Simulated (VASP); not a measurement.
# AlBAs2 (CuAu-ordered zincblende type (invented)) (P-4m2) in VASP: single point with PBE0

Aim: the single point of AlBAs2 (CuAu-ordered zincblende type (invented)) with PBE0.

All numbers are computed with VASP 6.6.1; they aren't measurements. Logs are shortened: lines on timing, memory, paths and dates and some standing lists are left out, and cuts for length are marked.

## Step 1: The cell of the first run

It takes space group P-4m2 (No. 115, tetragonal). Conventional cell: a = 3.612 Å, b = 3.612 Å, c = 5.378 Å, α = 90.00°, β = 90.00°, γ = 90.00°. B (site symmetry -4m2) has 4 As at 2.13 Å within 2.8 Å. Within 3.1 Å of Al (site symmetry -4m2) lie 4 As at 2.38 Å. As (site symmetry 2mm) has 2 B at 2.13 Å and 2 Al at 2.38 Å within 2.8 Å.

## Step 2: Single point, PBE0

Input file POSCAR:

```
AlBAs2
1.0
    3.6115566227      0.0000000000      0.0000000000
    0.0000000000      3.6115566227      0.0000000000
    0.0000000000      0.0000000000      5.3784622553
B Al As
1 1 2
Direct
    0.0000000000      0.0000000000      0.0000000000
    0.5000000000      0.5000000000      0.5000000000
    0.0000000000      0.5000000000      0.2106232952
    0.5000000000      0.0000000000      0.7893767048
```

Input file INCAR.step1:

```
SYSTEM = AlBAs2
ALGO     = Normal         ! electronic algorithm
EDIFF    = 1E-5           ! SCF threshold, eV
ENCUT    = 520            ! plane-wave cutoff, eV
GGA      = PE             ! functional
ISIF     = 2              ! what is computed and relaxed
ISMEAR   = 0              ! smearing method
KPAR     = 2            
LASPH    = .TRUE.         ! aspherical terms in the spheres
LCHARG   = .FALSE.        ! write CHGCAR
LREAL    = .FALSE.        ! projectors in reciprocal space
LWAVE    = .TRUE.         ! write WAVECAR
NBANDS   = 16             ! bands
NELM     = 80             ! most SCF steps
PREC     = Accurate       ! precision mode
SIGMA    = 0.01           ! smearing width, eV
```

Input file INCAR.step2:

```
SYSTEM = AlBAs2
AEXX     = 0.25           ! exact-exchange fraction
ALGO     = Normal         ! electronic algorithm
EDIFF    = 1E-6           ! SCF threshold, eV
ENCUT    = 520            ! plane-wave cutoff, eV
GGA      = PE             ! functional
ISIF     = 2              ! what is computed and relaxed
ISMEAR   = 0              ! smearing method
ISTART   = 1            
KPAR     = 2            
LASPH    = .TRUE.         ! aspherical terms in the spheres
LCHARG   = .FALSE.        ! write CHGCAR
LHFCALC  = .TRUE.         ! exact exchange
LREAL    = .FALSE.        ! projectors in reciprocal space
LWAVE    = .FALSE.        ! write WAVECAR
NBANDS   = 16             ! bands
NELM     = 80             ! most SCF steps
PREC     = Accurate       ! precision mode
PRECFOCK = Normal       
SIGMA    = 0.01           ! smearing width, eV
```

Input file KPOINTS:

```
k-points
0
G
  6 6 4
  0 0 0
```

Potentials or basis: VASP PAW PBE potentials, release 64 (B, Al, As).

The run is started by

```bash
$ cat potpaw_PBE.64/B/POTCAR potpaw_PBE.64/Al/POTCAR potpaw_PBE.64/As/POTCAR > POTCAR
$ cp INCAR.step1 INCAR
$ mpirun -np 2 vasp_std > vasp.out
$ cp INCAR.step2 INCAR
$ mpirun -np 2 vasp_std > vasp.out
```

OUTCAR:

```text
SYSTEM = AlBAs2
   AEXX = 0.25
   EDIFF = 1E-6
   ENCUT = 520
   GGA = PE
   ISIF = 2
   ISMEAR = 0
   ISTART = 1
   LASPH = .TRUE.
   LHFCALC = .TRUE.
   LREAL = .FALSE.
   NELM = 80
   PREC = Accurate
   PRECFOCK = Normal

 ion  position               nearest neighbor table
   1  0.000  0.000  0.000-   3 2.13   4 2.13   3 2.13   4 2.13
   2  0.500  0.500  0.500-   3 2.38   4 2.38   4 2.38   3 2.38
   3  0.000  0.500  0.211-   1 2.13   1 2.13   2 2.38   2 2.38
   4  0.500  0.000  0.789-   1 2.13   1 2.13   2 2.38   2 2.38

  LATTYP: Found a simple tetragonal cell.
 ALAT       =     3.6115566227
 C/A-ratio  =     1.4892365861

  Lattice vectors:

 A1 = (   3.6115566227,   0.0000000000,   0.0000000000)
 A2 = (   0.0000000000,   3.6115566227,   0.0000000000)
 A3 = (   0.0000000000,   0.0000000000,   5.3784622553)

Analysis of symmetry for initial positions (statically):
=====================================================================
 Subroutine PRICEL returns:
 Original cell was already a primitive cell.

 Routine SETGRP: Setting up the symmetry group for a
 simple tetragonal supercell.

 Subroutine GETGRP returns: Found  8 space group operations
 (whereof  8 operations were pure point group operations)
 out of a pool of 16 trial point group operations.

The static configuration has the point symmetry D_2d.

Analysis of symmetry for dynamics (positions and initial velocities):
=====================================================================
 Subroutine PRICEL returns:
 Original cell was already a primitive cell.

 Routine SETGRP: Setting up the symmetry group for a
 simple tetragonal supercell.

 Subroutine GETGRP returns: Found  8 space group operations
 (whereof  8 operations were pure point group operations)
 out of a pool of 16 trial point group operations.

The dynamic configuration has the point symmetry D_2d.

 Subroutine INISYM returns: Found  8 space group operations
 (whereof  8 operations are pure point group operations),
 and found     1 'primitive' translations

----------------------------------------------------------------------------------------

                                     Primitive cell

  volume of cell :      70.1531

  direct lattice vectors                    reciprocal lattice vectors
     3.611556623  0.000000000  0.000000000     0.276888916  0.000000000  0.000000000
     0.000000000  3.611556623  0.000000000     0.000000000  0.276888916  0.000000000
     0.000000000  0.000000000  5.378462255     0.000000000  0.000000000  0.185926749

  length of vectors
     3.611556623  3.611556623  5.378462255     0.276888916  0.276888916  0.185926749

  position of ions in fractional coordinates (direct lattice)
     0.000000000  0.000000000  0.000000000
     0.500000000  0.500000000  0.500000000
     0.000000000  0.500000000  0.210623295
     0.500000000  0.000000000  0.789376705

  ion indices of the primitive-cell ions
   primitive index   ion index
                 1           1
                 2           2
                 3           3
                 4           4

----------------------------------------------------------------------------------------

 KPOINTS: k-points

Automatic generation of k-mesh.
 Grid dimensions read from file:
 generate k-points for:    6    6    4

 Generating k-lattice:

  Cartesian coordinates                     Fractional coordinates (reciprocal lattice)
     0.046148153  0.000000000  0.000000000     0.166666667  0.000000000  0.000000000
     0.000000000  0.046148153  0.000000000     0.000000000  0.166666667  0.000000000
     0.000000000  0.000000000  0.046481687     0.000000000  0.000000000  0.250000000

  Length of vectors
     0.046148153  0.046148153  0.046481687

  Shift w.r.t. Gamma in fractional coordinates (k-lattice)
     0.000000000  0.000000000  0.000000000

 Subroutine IBZKPT returns following result:
 ===========================================

 Found     30 irreducible k-points:

 Following reciprocal coordinates:
            Coordinates               Weight
  0.000000  0.000000  0.000000      1.000000
  0.166667  0.000000  0.000000      4.000000
  0.333333  0.000000  0.000000      4.000000
  0.500000  0.000000  0.000000      2.000000
  0.166667  0.166667  0.000000      4.000000
  0.333333  0.166667  0.000000      8.000000
[... 16 lines left out ...]
  0.333333  0.000000  0.500000      4.000000
  0.500000  0.000000  0.500000      2.000000
 [... further k-points ...]
   k-points           NKPTS =     30   k-points in BZ     NKDIM =    144   number of bands    NBANDS=     16
   number of dos      NEDOS =    301   number of ions     NIONS =      4
   total plane-waves  NPLWV =  31360
   dimension x,y,z NGX =    28 NGY =   28 NGZ =   40
   dimension x,y,z NGXF=    56 NGYF=   56 NGZF=   80
   ions per type =               1   1   2
   NGX,Y,Z   is equivalent  to a cutoff of  12.89, 12.89, 12.36 a.u.
   NGXF,Y,Z  is equivalent  to a cutoff of  25.78, 25.78, 24.73 a.u.
 SYSTEM =  AlBAs2
   PREC   = accura    normal or accurate (medium, high low for compatibility)
   ISTART =      1    job   : 0-new  1-cont  2-samecut
   ICHARG =      0    charge: 1-file 2-atom 10-const
   ISPIN  =      1    spin polarized calculation?
   LNONCOLLINEAR =      F non collinear calculations
   LSORBIT =      F    spin-orbit coupling
   LASPH  =      T    aspherical Exc in radial PAW
   ENCUT  =  520.0 eV  38.22 Ry    6.18 a.u.   6.72  6.72 10.00*2*pi/ulx,y,z
   NELM   =     80;   NELMIN=  2; NELMDL=  0     # of ELM steps
   EDIFF  = 0.1E-05   stopping-criterion for ELM
   LREAL  =      F    real-space projection
   EDIFFG = 0.1E-04   stopping-criterion for IOM
   NSW    =      0    number of steps for IOM
   IBRION =     -1    ionic relax: 0-MD 1-quasi-New 2-CG
   NFREE  =      0    steps in history (QN), initial steepest desc. (CG)
   ISIF   =      2    stress and relaxation
   ISYM   =      3    0-nonsym 1-usesym 2-fastsym
   POTIM  = 0.5000    time-step for ionic-motion
   TEBEG  =    0.0;   TEEND  =   0.0 temperature during run
   PSTRESS=    0.0 pullay stress
   NELECT =      16.0000    total number of electrons
   NUPDOWN=      -1.0000    fix difference up-down
   EMIN   =  10.00;   EMAX   =-10.00  energy-range for DOS
   EFERMI =   0.00;   METHOD = LEGACY
   ISMEAR =     0;   SIGMA  =   0.01  broadening in eV -4-tet -1-fermi 0-gaus
   EFERMI_NEDOS =   21; number of points for ismear=-14 and -15
   IALGO  =     38    algorithm
   IMIX   =      1    mixing-type and parameters
     AMIX     =   0.40;   BMIX     =  1.00
     AMIX_MAG =   1.60;   BMIX_MAG =  1.00
  volume/ion in A,a.u.               =      17.54       118.35
  Fermi-wavevector in a.u.,A,eV,Ry     =   1.000228  1.890158 13.612041  1.000457
  Thomas-Fermi vector in A             =   2.132571
   LORBIT       =      0    0 simple, 1 ext, 2 COOP (PROOUT), +10 PAW based schemes
   GGA     = PE    functional components
   LHFCALC =     T    Hartree Fock is set to
   PRECFOCK=normal    Normal, Fast or Accurate (Low or Medium for compatibility)
   ENCUT4O =  -1.0   cutoff for four orbital integrals eV
   NKREDX  =     1    reduce k-point grid by
   NKREDY  =     1    reduce k-point grid by
   NKREDZ  =     1    reduce k-point grid by
   AEXX    =    0.2500 exact exchange contribution
   HFSCREEN=    0.0000 screening length (either q_TF or 0.3 A-1)
   HFSCREENC=   0.0000 screening length for correlation (either q_TF or 0.3 A-1)
   ENCUTFOCK=  -1.0 apply spherical cutoff to Coloumb kernel
   IVDW    =     0    specifies the selected vdW correction
   LEPSILON=     F    determine dielectric tensor
   LRPA    =     F    only Hartree local field effects (RPA)
 non-spin polarized calculation
 Gauss-broadening in eV      SIGMA  =   0.01
  energy-cutoff  :      520.00
  volume of cell :       70.15
 maximum number of plane-waves:      1932
 NGX is ok and might be reduce to    28
  NGX = 24; NGY = 24; NGZ = 32

 number of electron      16.0000000 magnetization

 Free energy of the ion-electron system (eV)
  ---------------------------------------------------
  ext. energy  EPLUGINS =         0.00000000
  ---------------------------------------------------
  free energy    TOTEN  =       -25.06048358 eV

  energy without entropy =      -25.06048358  energy(sigma->0) =      -25.06048358

 E-fermi :   4.9803     XC(G=0):  -7.7712

 val. band max:        4.8783391792   @ k =   0.0000   0.0000   0.0000
 cond. band min:       6.8685690077   @ k =   0.0000   0.0000   0.0000
 fundamental gap:      1.9902298285
 Fermi energy:         4.9803035258

 k-point     1 :       0.0000    0.0000    0.0000
  band No.  band energies     occupation
      1     -10.8079      2.00000
      2      -7.3243      2.00000
      3      -3.5540      2.00000
      4       0.7985      2.00000
      5       0.7985      2.00000
      6       4.3439      2.00000
[... 8 lines left out ...]
     15      14.7423      0.00000
     16      15.9613      0.00000

 k-point     2 :       0.1667    0.0000    0.0000
  band No.  band energies     occupation
      1     -10.5293      2.00000
      2      -7.2855      2.00000
      3      -3.3769      2.00000
      4      -0.4269      2.00000
      5       1.0204      2.00000
      6       2.8650      2.00000
[... 8 lines left out ...]
     15      15.4548      0.00000
     16      15.4782      0.00000

 k-point     3 :       0.3333    0.0000    0.0000
  band No.  band energies     occupation
      1      -9.7343      2.00000
      2      -7.5312      2.00000
      3      -3.0989      2.00000
      4      -1.1879      2.00000
      5       0.3016      2.00000
      6       1.5879      2.00000
[... 8 lines left out ...]
     15      14.4150      0.00000
     16      14.5436      0.00000

 k-point     4 :       0.5000    0.0000    0.0000
  band No.  band energies     occupation
      1      -8.7816      2.00000
      2      -8.3201      2.00000
      3      -2.7778      2.00000
      4      -1.0559      2.00000
      5      -0.5518      2.00000
      6       0.3938      2.00000
[... 8 lines left out ...]
     15      13.8211      0.00000
     16      14.1492      0.00000
[... 324 lines left out ...]
 k-point    22 :       0.1667    0.0000    0.5000
  band No.  band energies     occupation
      1      -9.9782      2.00000
      2      -8.6089      2.00000
      3      -1.3825      2.00000
      4      -0.4977      2.00000
      5       1.3442      2.00000
      6       1.7094      2.00000
[... 8 lines left out ...]
     15      12.3343      0.00000
     16      13.8494      0.00000

 k-point    23 :       0.3333    0.0000    0.5000
  band No.  band energies     occupation
      1      -9.2785      2.00000
      2      -8.1902      2.00000
      3      -3.2453      2.00000
      4      -2.1247      2.00000
      5       1.7898      2.00000
      6       2.2646      2.00000
[... 8 lines left out ...]
     15      13.4899      0.00000
     16      15.1341      0.00000

 k-point    24 :       0.5000    0.0000    0.5000
  band No.  band energies     occupation
      1      -8.6405      2.00000
      2      -8.1416      2.00000
      3      -3.8669      2.00000
      4      -3.2044      2.00000
      5       2.0661      2.00000
      6       2.8083      2.00000
[... 8 lines left out ...]
     15      14.0956      0.00000
     16      15.0332      0.00000

 [... further k-points ...]

------------------------ aborting loop because EDIFF is reached ----------------------------------------

  FORCE on cell =-STRESS in cart. coord.  units (eV):
  Direction    XX          YY          ZZ          XY          YZ          ZX
  --------------------------------------------------------------------------------------
  -------------------------------------------------------------------------------------
  Total        1.1816456      1.1816456      1.0739826      0.0000000      0.0000000     -0.0000000
  in kB       26.9867654     26.9867654     24.5279263      0.0000000      0.0000000     -0.0000000
  external PRESSURE =      26.1671523 kB  Pullay stress =       0.0000000 kB

 VOLUME and BASIS-vectors are now :
 -----------------------------------------------------------------------------
  energy-cutoff  :      520.00
  volume of cell :       70.15
      direct lattice vectors                 reciprocal lattice vectors
     3.611556623  0.000000000  0.000000000     0.276888916  0.000000000  0.000000000
     0.000000000  3.611556623  0.000000000     0.000000000  0.276888916  0.000000000
     0.000000000  0.000000000  5.378462255     0.000000000  0.000000000  0.185926749

 POSITION                                       TOTAL-FORCE (eV/Angst)
 -----------------------------------------------------------------------------------
      0.00000      0.00000      0.00000         0.000000      0.000000      0.000000
      1.80578      1.80578      2.68923        -0.000000      0.000000      0.000000
      0.00000      1.80578      1.13283        -0.000000      0.000000      0.083748
      1.80578      0.00000      4.24563        -0.000000     -0.000000     -0.083748
 -----------------------------------------------------------------------------------
    total drift:                                0.000000     -0.000000     -0.000000

  FREE ENERGIE OF THE ION-ELECTRON SYSTEM (eV)
  ---------------------------------------------------
  free  energy   TOTEN  =       -25.0604835768 eV

  energy  without entropy=      -25.0604835768  energy(sigma->0) =      -25.06048358
```

It took 57 min on 2 MPI ranks of Intel Xeon Platinum 8259CL at 2.50GHz (Skylake/Cascade Lake), shared host; peak memory 0.22 GiB.

Results:

- Free energy: -25.0605 eV
- Pressure: 2.6 GPa
- Largest force: 0.084 eV/Å
- Band gap on the k mesh: 1.99 eV

Forces in eV/Å, atoms in the order of the input:
```
B    0.000  0.000  0.000
Al   0.000  0.000  0.000
As   0.000  0.000  0.084
As   0.000  0.000 -0.084
```

Stress tensor (GPa, compression positive):
```
2.70 0.00 0.00
0.00 2.70 0.00
0.00 0.00 2.45
```

Caveat: the PAW data sets were made with another functional, which shifts forces and pressure a little. A k mesh can miss the band edges.
